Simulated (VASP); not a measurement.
Calculation: PBE GGA, VASP's PBE PAW potentials (set 64) (plane waves; VASP).

VASP ran on this input.

POSCAR:
```
ZrN
1.0
  0.0000000000   2.2244290868   2.2244290868
  2.2244290868   0.0000000000   2.2244290868
  2.2244290868   2.2244290868   0.0000000000
Zr N
1 1
Cartesian
  4.4488581736   4.4488581736   4.4488581736
  2.2244290868   2.2244290868   2.2244290868
```

### KPOINTS
```
Automatic mesh
0
Gamma
  14 14 14
```

INCAR:
```
SYSTEM = ZrN
PREC = Accurate; ENCUT = 620; LREAL = .FALSE.
LASPH = .TRUE.
EDIFF = 1E-6; NELM = 100; ALGO = Normal
LMAXMIX = 4
ISMEAR = 1; SIGMA = 0.1
GGA = PE
IBRION = 2; NSW = 40; ISIF = 3
EDIFFG = -0.02; PSTRESS = 300
LWAVE = .FALSE.; LCHARG = .FALSE.
```

POTCAR, in this order: Zr_sv N (PBE.64 set). Program: vasp_std.

Task: What will the output report for the number of irreducible k-points (NKPTS), largest plane-wave count, number of space-group operations, FFT grid (NGX, NGY, NGZ)?

Result: 
- number of irreducible k-points (NKPTS) = 104
- largest plane-wave count = 785
- number of space-group operations = 48
- FFT grid (NGX, NGY, NGZ) = 28 × 28 × 28

The compound is ZrN in the rock salt structure. It was relaxed first under an external pressure of 30 GPa. The electron count is odd and the run is not spin-polarised, which forces a metal.
